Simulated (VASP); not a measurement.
Take Li2O (antifluorite), without spin-orbit terms, in VASP with PAW potentials, and its band gap.

Question: One run gives 5.04 eV. Which level is it?
(A) rev-vdW-DF2 (same cell as optB88-vdW)
(B) r2SCAN (own cell)
(C) SCAN (own cell)
(D) HSE06 (starting cell)

Answer: A, rev-vdW-DF2 (same cell as optB88-vdW).  The others give 6.59 (HSE06 (starting cell)), 5.72 (r2SCAN (own cell)), 5.69 (SCAN (own cell)).

Only levels that ran to the end are used. Left out are those held back, those with too coarse a band path, GW runs whose mesh misses a band edge, hybrids' fits of cells that aren't cubic and levels without matching references; a question may draw on a part of the rest.

The compound is Li2O in the antifluorite structure.
